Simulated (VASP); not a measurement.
```
MnSb
1.0
    2.01317    -3.48691     0.00000
    2.01317     3.48691     0.00000
    0.00000     0.00000     5.50094
Mn Sb
2 2
Cartesian
  2.01317  -3.48691   2.75047
  2.01317  -3.48691   5.50094
  2.01317   1.16230   1.37524
  2.01317  -1.16230   4.12571
```
Starting moments (μB, in the order of the record's atoms Mn Mn Sb Sb): 2.9 2.9 -0.1 -0.1.

Calculation: rev-vdW-DF2, VASP's PBE PAW potentials (set 64) (plane waves; VASP). Run with 520 eV cut-off, Gaussian smearing of 0.050 eV, potentials Mn_pv Sb.

**Question.** Give the spin-up energies of bands 11 to 24 at the high-symmetry points, in eV from the Fermi level.

**Answer.** 
```tsv
band	Γ	M	K	A	L	H
11	-4.06	-3.76	-4.53	-3.34	-3.33	-4.61
12	-3.20	-3.30	-3.38	-3.34	-3.33	-4.61
13	-2.81	-3.17	-3.38	-3.06	-2.98	-3.03
14	-2.81	-3.09	-2.67	-3.06	-2.98	-3.03
15	-2.41	-2.48	-2.20	-2.32	-2.19	-2.31
16	-2.41	-2.35	-2.20	-2.32	-2.19	-2.31
17	-1.46	-2.23	-2.06	-2.32	-2.07	-2.05
18	-1.46	-2.07	-1.56	-2.32	-2.07	-2.05
19	0.14	-1.63	-1.56	-0.16	-1.93	-1.43
20	0.59	-1.54	-1.54	-0.16	-1.93	-1.43
21	0.59	-1.46	-0.53	2.13	0.37	-1.38
22	2.73	-0.29	-0.53	2.13	0.37	-1.38
23	2.73	1.30	0.63	2.13	1.70	3.67
24	3.06	3.73	0.63	2.13	1.70	3.67
```

**Question.** Give the spin-down energies of bands 11 to 24 at the high-symmetry points, in eV from the Fermi level.

**Answer.** 
| band | Γ | M | K | A | L | H |
|---|---|---|---|---|---|---|
| 11 | -2.88 | -2.99 | -3.78 | -1.95 | -2.31 | -4.28 |
| 12 | -1.32 | -2.67 | -2.58 | -1.95 | -2.31 | -4.28 |
| 13 | -0.44 | -2.38 | -2.58 | -1.95 | -1.74 | -1.47 |
| 14 | -0.44 | -2.37 | -1.93 | -1.95 | -1.74 | -1.47 |
| 15 | 0.01 | -1.49 | -0.59 | 0.18 | 0.06 | 0.16 |
| 16 | 0.01 | 0.15 | 0.32 | 0.18 | 0.06 | 0.16 |
| 17 | 0.72 | 0.34 | 0.32 | 0.18 | 0.53 | 0.35 |
| 18 | 0.72 | 0.51 | 0.52 | 0.18 | 0.53 | 0.35 |
| 19 | 1.28 | 0.72 | 1.15 | 0.89 | 0.56 | 0.93 |
| 20 | 1.28 | 1.15 | 1.15 | 0.89 | 0.56 | 0.93 |
| 21 | 2.63 | 1.33 | 1.39 | 3.23 | 1.88 | 1.17 |
| 22 | 2.98 | 1.84 | 1.39 | 3.23 | 1.88 | 1.17 |
| 23 | 3.24 | 3.22 | 2.31 | 3.23 | 3.06 | 4.53 |
| 24 | 4.11 | 4.75 | 2.31 | 3.23 | 3.06 | 4.53 |

It has no gap at this level: it comes out as a metal or semimetal.

The compound is MnSb in the NiAs type structure. It was relaxed first, which changed the volume by -10 %.
